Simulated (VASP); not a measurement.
OSZICAR of a VASP run on BaF₂ (fluorite):

### OSZICAR
```
       N       E                     dE             d eps       ncg     rms          rms(c)
DAV:   1     0.175517641903E+03    0.17552E+03   -0.14542E+04   512   0.160E+03
DAV:   2    -0.117138013307E+02   -0.18723E+03   -0.18121E+03   688   0.313E+02
DAV:   3    -0.189999646064E+02   -0.72862E+01   -0.72796E+01   648   0.706E+01
DAV:   4    -0.191503574198E+02   -0.15039E+00   -0.15037E+00   696   0.881E+00
DAV:   5    -0.191558561378E+02   -0.54987E-02   -0.54987E-02   664   0.114E+00    0.808E+00
DAV:   6    -0.176526771815E+02    0.15032E+01   -0.82780E+00   512   0.227E+01    0.449E+00
DAV:   7    -0.176299102905E+02    0.22767E-01   -0.30778E-01   648   0.513E+00    0.226E+00
DAV:   8    -0.176352341469E+02   -0.53239E-02   -0.48094E-02   624   0.268E+00    0.276E-01
DAV:   9    -0.176430636145E+02   -0.78295E-02   -0.14246E-02   592   0.821E-01    0.154E-01
DAV:  10    -0.176458716810E+02   -0.28081E-02   -0.51647E-03   528   0.462E-01    0.408E-02
DAV:  11    -0.176458631144E+02    0.85666E-05   -0.24779E-04   680   0.124E-01    0.186E-02
DAV:  12    -0.176459007856E+02   -0.37671E-04   -0.92080E-05   512   0.655E-02    0.372E-03
DAV:  13    -0.176459009875E+02   -0.20195E-06   -0.10158E-06   600   0.788E-03
   1 F= -.17645901E+02 E0= -.17645901E+02  d E =-.176459E+02
```

Question: Which electronic solver shows in the log?

Answer: It is blocked Davidson (ALGO = Normal, or the opening steps of other solvers). The INCAR had ALGO = Normal.

Question: Can the final energy be trusted as converged?

Answer: The run converged. It stopped with EDIFF = 1E-6, NELM = 100, NSW = 40 and EDIFFG = -0.02 after 1 ionic step (PBEsol GGA, plane waves, VASP's PBE PAW potentials (set 64)).

The compound is BaF2 in the fluorite structure. It was relaxed first.
